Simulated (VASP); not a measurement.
Here is a VASP 6.6.1 calculation.

The input INCAR:

```
SYSTEM = Li3WS4
ALGO = Normal
EDIFF = 1E-7
ENCUT = 520
GGA = PE
ISIF = 2
ISMEAR = 0
LASPH = .TRUE.
LCHARG = .FALSE.
LREAL = .FALSE.
LWAVE = .FALSE.
NBANDS = 34
NELM = 100
PREC = Accurate
SIGMA = 0.1
```

File KPOINTS:

```
k-points
0
G
  4 4 4
  0 0 0
```

The input POSCAR:

```
Li3WS4
1.0
   -3.4322208500      3.4322208500      3.4322208500
    3.4322208500     -3.4322208500      3.4322208500
    3.4322208500      3.4322208500     -3.4322208500
Li W S
3 1 4
Direct
    0.0000000000      0.5000000000      0.5000000000
    0.5000000000      0.0000000000      0.5000000000
    0.5000000000      0.5000000000      0.0000000000
    0.0000000000      0.0000000000      0.0000000000
    0.5000000000      0.5000000000      0.5000000000
    0.0000000000      0.0000000000      0.5000000000
    0.0000000000      0.5000000000      0.0000000000
    0.5000000000      0.0000000000      0.0000000000
```

Potentials or basis: VASP PAW PBE potentials, release 64 (Li_sv, W_sv, S).

The run is started by

```console
$ cat potpaw_PBE.64/Li_sv/POTCAR potpaw_PBE.64/W_sv/POTCAR potpaw_PBE.64/S/POTCAR > POTCAR
$ mpirun -np 1 vasp_std > vasp.out
```

Task: What does it give for the band gap on the k mesh?

Result: None (metal or under the smearing width).

 Spin-orbit coupling is left out, which matters for the levels of W.

The PBE single point behind this (8 atoms in its input) took 46 s of wall time on one MPI rank of Intel Xeon Platinum 8488C (Sapphire Rapids). The host was shared, so the time is rough.
